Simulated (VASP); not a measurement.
VASP runs on CoSi₂ (fluorite) share one base input (PBE GGA, plane waves, VASP's PBE PAW potentials (set 64)) and change the settings named in each case.

### INCAR
```
SYSTEM = CoSi2
PREC = Accurate
ENCUT = 400
EDIFF = 1E-6
NELM = 100
ALGO = Normal
LREAL = .FALSE.
LASPH = .TRUE.
ISMEAR = 1
SIGMA = 0.1
GGA = PE
LMAXMIX = 4
LWAVE = .FALSE.
LCHARG = .FALSE.
ISIF = 2
```

File KPOINTS:
```
Automatic mesh
0
Gamma
9 9 9
0 0 0
```

### POSCAR
```
CoSi2
1
    0.0000000000     2.6535740000     2.7119450000
    2.6229830000     0.0000000000     2.7119450000
    2.6229830000     2.6535740000     0.0000000000
Co Si
1 2
Direct
  0.0000000000   0.0000000000   0.0000000000
  0.2500000000   0.2500000000   0.2500000000
  0.7399360000   0.7600640000   0.7600640000
```

POTCAR, in this order: Co Si (PBE.64 set). Program: vasp_std.

| change | E(σ→0) (eV/atom) | pressure (GPa) | largest force (eV/Å) | −TS (eV) | irreducible k-points |
|---|---|---|---|---|---|
| base run | -6.4208 | 3.60 | 0.514 | -0.0006 | 205 |
| KGAMMA = .TRUE., KSPACING = 0.3, KPOINTS file removed | -6.4246 | 3.56 | 0.546 | 0.0001 | 100 |
| KGAMMA = .TRUE., KSPACING = 0.16, KPOINTS file removed | -6.4216 | 3.55 | 0.495 | -0.0003 | 595 |
| KGAMMA = .TRUE., KSPACING = 0.8, KPOINTS file removed | -6.3699 | 3.16 | 0.337 | -0.0046 | 10 |
| KGAMMA = .TRUE., KSPACING = 0.35, KPOINTS file removed | -6.4200 | 3.61 | 0.471 | -0.0010 | 68 |
| KGAMMA = .FALSE., KSPACING = 0.6, KPOINTS file removed | -6.4219 | 3.74 | 0.551 | -0.0015 | 64 |

Left out are runs that ran out of time, are held back, or changed the cell or the kind of run, fixed moments of cells without a moment, rows past the twelfth, gaps on odd meshes, pressures of charged cells and columns that move by less than the noise.

The compound is CoSi2 in the fluorite structure. The cell was not relaxed at this level, it is distorted from the ideal structure. The run is not spin-polarised, so no magnetic state was tried. The electron count is odd and the run is not spin-polarised, which forces a metal.
